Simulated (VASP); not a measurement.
Runs of VASP 6.6.1 on NaB3. All rows change the cell; the cell of one of them follows. The structure is cubic, space group Pm-3m (No. 221). Conventional cell: a = 3.297 Å, b = 3.297 Å, c = 3.297 Å, α = 90.00°, β = 90.00°, γ = 90.00°. Around Na (site symmetry m-3m) lie 12 B at 2.33 Å. B (site symmetry 4/mmm) is surrounded by 4 Na at 2.33 Å and 8 B at 2.33 Å. The cell was built by a generator and needn't be a form met in nature.

| task | cell | k mesh | cutoff (eV) | gap on the mesh (eV) | pressure (GPa) |
| --- | --- | --- | --- | --- | --- |
| single point | species swapped into the TaIr3 type (Pm-3m, No. 221) | 6 × 6 × 6 | 520 | none | (a) |
| single point | species swapped into the TaIr3 type (Pm-3m, No. 221) | 14 × 14 × 14 | 520 | none | 0.4 |
| relaxation of cell and atoms | relaxed from: species swapped into the TaIr3 type (Pm-3m, No. 221) | 6 × 6 × 6 | 600 | none | -0.7 |
| relaxation of cell and atoms | relaxed from: species swapped into the TaIr3 type (Pm-3m, No. 221) | 14 × 14 × 14 | 600 | none | 0.2 |

Alike in all rows: level PBE; potentials or basis VASP PAW PBE potentials, release 64 (Na_pv, B); no spin polarisation; smearing gaussian 0.1 eV.

Q: Fill in the values left out.

A: (a) 0.3.

Caveats: the relaxation stopped at its first step, so nothing moved (some runs).

A gap of «none» marks a metal or a gap under the smearing width.

Wall-clock times with 4 atoms in the input: PBE single point (2 runs), 5.6 to 33 s each; PBE cell relaxation (2 runs), 13 to 31 s each. They ran on one MPI rank of AMD EPYC 9R45 (Zen 5). Launch command: `mpirun -np 1 vasp_std > vasp.out`. Each time covers all that its run computed. The hosts were shared with other jobs.
